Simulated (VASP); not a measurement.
Computed with PBE GGA, VASP's PBE PAW potentials (set 64) (plane waves; VASP 6.6.1).

Input for VASP

KPOINTS:
```
Automatic mesh
0
Gamma
4 4 1
0 0 0
```

POSCAR:
```
GaN(110) slab
1.0
  5.2405982398   0.0000000000   0.0000000000
  0.0000000000   5.5766060599   0.0000000000
  0.0000000000   0.0000000000  24.7984089911
Ga N
12 12
Cartesian
  0.0000000000   5.1118907471  16.4237630891
  2.6202991199   3.2530183427  16.4237630891
  0.0000000000   2.3235877172  14.8139495711
  2.6202991199   0.4647153128  14.8139495711
  0.0000000000   5.1118907471  13.2041112546
  2.6202991199   3.2530183427  13.2041112546
  0.0000000000   2.3235877172  11.5942977365
  2.6202991199   0.4647153128  11.5942977365
  0.0000000000   5.1118907471   9.9844594200
  2.6202991199   3.2530183427   9.9844594200
  0.0000000000   2.3235877172   8.3746459020
  2.6202991199   0.4647153128   8.3746459020
  1.9757055364   5.1118907471  16.4237630891
  4.5960046563   3.2530183427  16.4237630891
  1.9757055364   2.3235877172  14.8139495711
  4.5960046563   0.4647153128  14.8139495711
  1.9757055364   5.1118907471  13.2041112546
  4.5960046563   3.2530183427  13.2041112546
  1.9757055364   2.3235877172  11.5942977365
  4.5960046563   0.4647153128  11.5942977365
  1.9757055364   5.1118907471   9.9844594200
  4.5960046563   3.2530183427   9.9844594200
  1.9757055364   2.3235877172   8.3746459020
  4.5960046563   0.4647153128   8.3746459020
```

### INCAR
```
SYSTEM = GaN(110) slab
PREC = Normal; ENCUT = 450; LREAL = Auto
LASPH = .TRUE.
EDIFF = 1E-5; NELM = 100; NELMIN = 4
ALGO = Normal; LMAXMIX = 4
ISMEAR = 0; SIGMA = 0.05
GGA = PE
IBRION = 2; NSW = 50; ISIF = 2
EDIFFG = -0.03
LWAVE = .TRUE.; LCHARG = .FALSE.
DIPOL = 0.5 0.5 0.5
LDIPOL = .TRUE.; IDIPOL = 3
```

POTCAR, in this order: Ga_d N (PBE.64 set). Program: vasp_std.

Output

File OSZICAR:
```
...
DAV:   9    -0.139978883604E+03   -0.74582E-04   -0.77867E-05  2740   0.394E-02    0.677E-03
DAV:  10    -0.139978942277E+03   -0.58673E-04   -0.18385E-05  1716   0.377E-02    0.373E-03
DAV:  11    -0.139978984852E+03   -0.42575E-04   -0.58672E-06  1708   0.214E-02    0.219E-03
DAV:  12    -0.139979034486E+03   -0.49634E-04   -0.79933E-06  1692   0.185E-02    0.149E-03
DAV:  13    -0.139979067249E+03   -0.32763E-04   -0.54633E-06  1748   0.205E-02    0.133E-03
DAV:  14    -0.139979082666E+03   -0.15417E-04   -0.37764E-06  1612   0.663E-03    0.869E-04
DAV:  15    -0.139979084651E+03   -0.19850E-05   -0.15338E-06  1772   0.966E-03
   6 F= -.13997908E+03 E0= -.13997908E+03  d E =-.732289E-01
       N       E                     dE             d eps       ncg     rms          rms(c)
DAV:   1    -0.139978153228E+03    0.92944E-03   -0.33267E-01  2536   0.186E+00    0.642E-02
DAV:   2    -0.139979598473E+03   -0.14452E-02   -0.14870E-02  3044   0.612E-01    0.398E-02
DAV:   3    -0.139979686544E+03   -0.88071E-04   -0.13164E-03  3084   0.305E-01    0.297E-02
DAV:   4    -0.139979678792E+03    0.77521E-05   -0.16945E-04  2708   0.163E-01    0.202E-02
DAV:   5    -0.139979680464E+03   -0.16716E-05   -0.19896E-04  3212   0.584E-02    0.857E-03
DAV:   6    -0.139979680280E+03    0.18361E-06   -0.27025E-05  1844   0.469E-02
   7 F= -.13997968E+03 E0= -.13997968E+03  d E =-.738246E-01
       N       E                     dE             d eps       ncg     rms          rms(c)
DAV:   1    -0.139948944822E+03    0.30736E-01   -0.12381E+01  2474   0.117E+01    0.397E-01
DAV:   2    -0.140003680333E+03   -0.54736E-01   -0.56586E-01  3194   0.423E+00    0.220E-01
DAV:   3    -0.140008077381E+03   -0.43970E-02   -0.56746E-02  3060   0.165E+00    0.161E-01
DAV:   4    -0.140007953462E+03    0.12392E-03   -0.67110E-03  3012   0.127E+00    0.116E-01
DAV:   5    -0.140008058638E+03   -0.10518E-03   -0.56965E-03  4084   0.595E-01    0.413E-02
DAV:   6    -0.140008126530E+03   -0.67893E-04   -0.16424E-03  2908   0.439E-01    0.292E-02
DAV:   7    -0.140008125075E+03    0.14554E-05   -0.18106E-04  2892   0.121E-01    0.240E-02
DAV:   8    -0.140008132129E+03   -0.70541E-05   -0.83127E-05  2444   0.674E-02
   8 F= -.14000813E+03 E0= -.14000813E+03  d E =-.284518E-01
       N       E                     dE             d eps       ncg     rms          rms(c)
DAV:   1    -0.140005592197E+03    0.25329E-02   -0.85108E-01  2466   0.307E+00    0.102E-01
DAV:   2    -0.140009160924E+03   -0.35687E-02   -0.36912E-02  2972   0.108E+00    0.590E-02
DAV:   3    -0.140009471961E+03   -0.31104E-03   -0.40584E-03  3100   0.473E-01    0.418E-02
DAV:   4    -0.140009470208E+03    0.17531E-05   -0.50699E-04  2956   0.312E-01    0.305E-02
DAV:   5    -0.140009485609E+03   -0.15401E-04   -0.47260E-04  3836   0.115E-01    0.117E-02
DAV:   6    -0.140009491948E+03   -0.63391E-05   -0.12518E-04  2644   0.115E-01    0.755E-03
DAV:   7    -0.140009491993E+03   -0.44922E-07   -0.80837E-06  1476   0.319E-02
   9 F= -.14000949E+03 E0= -.14000949E+03  d E =-.298117E-01
       N       E                     dE             d eps       ncg     rms          rms(c)
DAV:   1    -0.139996681565E+03    0.12810E-01   -0.53606E+00  2460   0.769E+00    0.267E-01
DAV:   2    -0.140019592074E+03   -0.22911E-01   -0.23718E-01  3340   0.219E+00    0.147E-01
DAV:   3    -0.140020233348E+03   -0.64127E-03   -0.11855E-02  3108   0.740E-01    0.111E-01
DAV:   4    -0.140019958881E+03    0.27447E-03   -0.19023E-03  2740   0.531E-01    0.478E-02
DAV:   5    -0.140020018299E+03   -0.59418E-04   -0.14347E-03  3772   0.338E-01    0.294E-02
DAV:   6    -0.140020017855E+03    0.44339E-06   -0.27489E-04  3060   0.891E-02    0.227E-02
DAV:   7    -0.140020016118E+03    0.17374E-05   -0.45397E-05  2164   0.383E-02
  10 F= -.14002002E+03 E0= -.14002002E+03  d E =-.105241E-01
       N       E                     dE             d eps       ncg     rms          rms(c)
DAV:   1    -0.140019558156E+03    0.45970E-03   -0.17453E-01  2496   0.139E+00    0.497E-02
DAV:   2    -0.140020300236E+03   -0.74208E-03   -0.77491E-03  3220   0.429E-01    0.303E-02
DAV:   3    -0.140020328180E+03   -0.27945E-04   -0.52082E-04  3092   0.208E-01    0.222E-02
DAV:   4    -0.140020324275E+03    0.39048E-05   -0.91667E-05  2612   0.102E-01
  11 F= -.14002032E+03 E0= -.14002032E+03  d E =-.108323E-01
       N       E                     dE             d eps       ncg     rms          rms(c)
DAV:   1    -0.140003210722E+03    0.17117E-01   -0.55862E+00  2416   0.765E+00    0.304E-01
DAV:   2    -0.140027020091E+03   -0.23809E-01   -0.24758E-01  3516   0.234E+00    0.166E-01
DAV:   3    -0.140027724691E+03   -0.70460E-03   -0.13806E-02  2996   0.840E-01    0.112E-01
DAV:   4    -0.140027509552E+03    0.21514E-03   -0.22183E-03  2980   0.823E-01    0.584E-02
DAV:   5    -0.140027634550E+03   -0.12500E-03   -0.22359E-03  3092   0.204E-01    0.278E-02
DAV:   6    -0.140027623773E+03    0.10777E-04   -0.16297E-04  2692   0.130E-01    0.207E-02
DAV:   7    -0.140027634306E+03   -0.10533E-04   -0.76505E-05  2348   0.405E-02    0.147E-02
DAV:   8    -0.140027632172E+03    0.21339E-05   -0.11835E-05  1756   0.144E-01
  12 F= -.14002763E+03 E0= -.14002763E+03  d E =-.730790E-02
       N       E                     dE             d eps       ncg     rms          rms(c)
DAV:   1    -0.140027644688E+03   -0.10382E-04   -0.41540E-03  2499   0.218E-01    0.880E-03
DAV:   2    -0.140027663022E+03   -0.18333E-04   -0.19762E-04  2724   0.107E-01    0.709E-03
DAV:   3    -0.140027665857E+03   -0.28358E-05   -0.30340E-05  1908   0.471E-02    0.489E-03
DAV:   4    -0.140027667250E+03   -0.13930E-05   -0.72467E-06  1532   0.382E-02
  13 F= -.14002767E+03 E0= -.14002767E+03  d E =-.734298E-02
       N       E                     dE             d eps       ncg     rms          rms(c)
DAV:   1    -0.140024920678E+03    0.27452E-02   -0.13277E+00  2378   0.371E+00    0.143E-01
DAV:   2    -0.140029953666E+03   -0.50330E-02   -0.53486E-02  3044   0.124E+00    0.863E-02
DAV:   3    -0.140030309088E+03   -0.35542E-03   -0.58485E-03  2916   0.507E-01    0.560E-02
DAV:   4    -0.140030278365E+03    0.30722E-04   -0.86089E-04  3092   0.549E-01    0.375E-02
DAV:   5    -0.140030312979E+03   -0.34614E-04   -0.79667E-04  3812   0.182E-01    0.151E-02
DAV:   6    -0.140030321689E+03   -0.87102E-05   -0.18901E-04  2772   0.208E-01    0.858E-03
DAV:   7    -0.140030323621E+03   -0.19314E-05   -0.19346E-05  1692   0.534E-02
  14 F= -.14003032E+03 E0= -.14003032E+03  d E =-.265637E-02
       N       E                     dE             d eps       ncg     rms          rms(c)
DAV:   1    -0.140030223220E+03    0.98469E-04   -0.62364E-02  2406   0.803E-01    0.323E-02
DAV:   2    -0.140030469341E+03   -0.24612E-03   -0.25999E-03  3596   0.238E-01    0.171E-02
DAV:   3    -0.140030474985E+03   -0.56440E-05   -0.14224E-04  2716   0.628E-02    0.111E-02
DAV:   4    -0.140030471267E+03    0.37180E-05   -0.14041E-05  1692   0.955E-02
  15 F= -.14003047E+03 E0= -.14003047E+03  d E =-.280402E-02
       N       E                     dE             d eps       ncg     rms          rms(c)
DAV:   1    -0.140028785376E+03    0.16896E-02   -0.75963E-01  2526   0.290E+00    0.928E-02
DAV:   2    -0.140031790078E+03   -0.30047E-02   -0.30961E-02  3300   0.802E-01    0.491E-02
DAV:   3    -0.140031890572E+03   -0.10049E-03   -0.17499E-03  3276   0.250E-01    0.398E-02
DAV:   4    -0.140031862562E+03    0.28009E-04   -0.19803E-04  3148   0.228E-01    0.211E-02
DAV:   5    -0.140031858755E+03    0.38071E-05   -0.13427E-04  2940   0.812E-02    0.968E-03
DAV:   6    -0.140031866721E+03   -0.79664E-05   -0.10786E-04  2196   0.775E-02    0.782E-03
DAV:   7    -0.140031866497E+03    0.22396E-06   -0.10393E-05  1436   0.390E-02
  16 F= -.14003187E+03 E0= -.14003187E+03  d E =-.139523E-02
```

File OUTCAR:
```
------------------------ aborting loop because EDIFF is reached ----------------------------------------
  FORCE on cell =-STRESS in cart. coord.  units (eV):
  Direction    XX          YY          ZZ          XY          YZ          ZX
  --------------------------------------------------------------------------------------
  Total        1.6018960      1.2190312     -2.3922308      0.0000000      0.0000000      0.0000000
  in kB        3.5413614      2.6949503     -5.2885791      0.0000000      0.0000000      0.0000000
  external PRESSURE =       0.3159108 kB  Pullay stress =       0.0000000 kB
  volume of cell :      724.73
      direct lattice vectors                 reciprocal lattice vectors
     5.240598240  0.000000000  0.000000000     0.190817909  0.000000000  0.000000000
     0.000000000  5.576606060  0.000000000     0.000000000  0.179320538  0.000000000
     0.000000000  0.000000000 24.798408991     0.000000000  0.000000000  0.040325168
 POSITION                                       TOTAL-FORCE (eV/Angst)
 -----------------------------------------------------------------------------------
      0.10960      4.91984     16.21580         0.023845      0.015605     -0.007300
      2.72990      3.44507     16.21580         0.023845     -0.015605     -0.007300
      5.21997      2.30890     14.87612         0.000921      0.006196     -0.003883
      2.59967      0.47940     14.87612         0.000921     -0.006196     -0.003883
      5.22715      5.10885     13.18565        -0.008351     -0.007063      0.013602
      2.60685      3.25606     13.18565        -0.008351      0.007063      0.013602
      5.22715      2.32055     11.61276        -0.008351     -0.007063     -0.013602
      2.60685      0.46775     11.61276        -0.008351      0.007063     -0.013602
      5.21997      5.09720      9.92229         0.000921      0.006196      0.003883
      2.59967      3.26770      9.92229         0.000921     -0.006196      0.003883
      0.10960      2.13154      8.58261         0.023845      0.015605      0.007300
      2.72990      0.65676      8.58261         0.023845     -0.015605      0.007300
      1.93704      5.12472     16.44553        -0.011395      0.005806     -0.025207
      4.55734      3.24019     16.44553        -0.011395     -0.005806     -0.025207
      1.95110      2.32055     14.83247        -0.003843      0.010610      0.002241
      4.57139      0.46776     14.83247        -0.003843     -0.010610      0.002241
      1.96346      5.12083     13.21164        -0.001178      0.003981      0.012703
      4.58375      3.24408     13.21164        -0.001178     -0.003981      0.012703
      1.96346      2.33252     11.58677        -0.001178      0.003981     -0.012703
      4.58375      0.45578     11.58677        -0.001178     -0.003981     -0.012703
      1.95110      5.10885      9.96594        -0.003843      0.010610     -0.002241
      4.57139      3.25606      9.96594        -0.003843     -0.010610     -0.002241
      1.93704      2.33642      8.35288        -0.011395      0.005806      0.025207
      4.55734      0.45189      8.35288        -0.011395     -0.005806      0.025207
 -----------------------------------------------------------------------------------
    total drift:                                0.000126     -0.000000     -0.000147
  FREE ENERGIE OF THE ION-ELECTRON SYSTEM (eV)
  ---------------------------------------------------
  free  energy   TOTEN  =      -140.0318664974 eV

  energy  without entropy=     -140.0318664974  energy(sigma->0) =     -140.03186650

 reached required accuracy - stopping structural energy minimisation
```
(Selected blocks of OUTCAR.)

### CONTCAR
```
GaN(110) slab
   1.00000000000000
     5.2405982397999997    0.0000000000000000    0.0000000000000000
     0.0000000000000000    5.5766060598999996    0.0000000000000000
     0.0000000000000000    0.0000000000000000   24.7984089911000005
  Ga              N
    12    12
Direct
     0.0209131999789845    0.8822287484944239    0.6539046728919886
     0.5209131999789844    0.6177712515055761    0.6539046728919886
     0.9960639902240812    0.4140333920717712    0.5998819389149810
     0.4960639902240813    0.0859666079282288    0.5998819389149810
     0.9974338027365578    0.9161220859311395    0.5317133714186350
     0.4974338027365579    0.5838779140688605    0.5317133714186350
     0.9974338027365578    0.4161220859311393    0.4682866285813648
     0.4974338027365579    0.0838779140688607    0.4682866285813648
     0.9960639902240812    0.9140333920717714    0.4001180610850190
     0.4960639902240813    0.5859666079282286    0.4001180610850190
     0.0209131999789845    0.3822287484944239    0.3460953271080115
     0.5209131999789844    0.1177712515055760    0.3460953271080115
     0.3696225780285690    0.9189675641236180    0.6631686372548394
     0.8696225780285691    0.5810324358763820    0.6631686372548394
     0.3723040323071843    0.4161218504418519    0.5981216663496836
     0.8723040323071842    0.0838781495581480    0.5981216663496836
     0.3746623967246303    0.9182695523547300    0.5327615357185298
     0.8746623967246304    0.5817304476452700    0.5327615357185298
     0.3746623967246303    0.4182695523547301    0.4672384642814703
     0.8746623967246304    0.0817304476452700    0.4672384642814703
     0.3723040323071843    0.9161218504418519    0.4018783336503167
     0.8723040323071842    0.5838781495581481    0.4018783336503167
     0.3696225780285690    0.4189675641236181    0.3368313627451605
     0.8696225780285691    0.0810324358763819    0.3368313627451605
```

File OUTCAR:
```
 val. band max:       -1.6775862406   @ k =   0.0000   0.0000   0.0000

 cond. band min:      -0.0161212876   @ k =   0.0000   0.0000   0.0000


 Fermi energy:        -1.4146711204

 k-point     1 :       0.0000    0.0000    0.0000
  band No.  band energies     occupation
      1     -17.2479      2.00000
      2     -16.9993      2.00000
      3     -16.6478      2.00000
      4     -16.5597      2.00000
      5     -16.5569      2.00000
      6     -16.4822      2.00000
      7     -16.4454      2.00000
      8     -16.4303      2.00000
      9     -16.4296      2.00000
     10     -16.3914      2.00000
     11     -16.3211      2.00000
     12     -16.3209      2.00000
     13     -15.2451      2.00000
     14     -15.2432      2.00000
     15     -15.1725      2.00000
     16     -15.1720      2.00000
     17     -15.1488      2.00000
     18     -15.1487      2.00000
     19     -15.1194      2.00000
     20     -15.1091      2.00000
     21     -15.1090      2.00000
     22     -15.1076      2.00000
     23     -15.1055      2.00000
     24     -15.0914      2.00000
     25     -15.0692      2.00000
     26     -15.0631      2.00000
     27     -15.0470      2.00000
     28     -15.0384      2.00000
     29     -15.0130      2.00000
     30     -14.9907      2.00000
     31     -14.9843      2.00000
     32     -14.9836      2.00000
     33     -14.9789      2.00000
     34     -14.9633      2.00000
     35     -14.9354      2.00000
     36     -14.9305      2.00000
     37     -14.9221      2.00000
     38     -14.8934      2.00000
     39     -14.8875      2.00000
     40     -14.8814      2.00000
     41     -14.8644      2.00000
     42     -14.8613      2.00000
     43     -14.8578      2.00000
     44     -14.8555      2.00000
     45     -14.8388      2.00000
     46     -14.8325      2.00000
     47     -14.8201      2.00000
     48     -14.8162      2.00000
     49     -14.8107      2.00000
     50     -14.8006      2.00000
     51     -14.7973      2.00000
...
```

At this cut-off the stress carries a Pulay error, which pulls relaxed volumes low.

The cell is a thin slab with vacuum, built from GaN (wurtzite): (110) face.
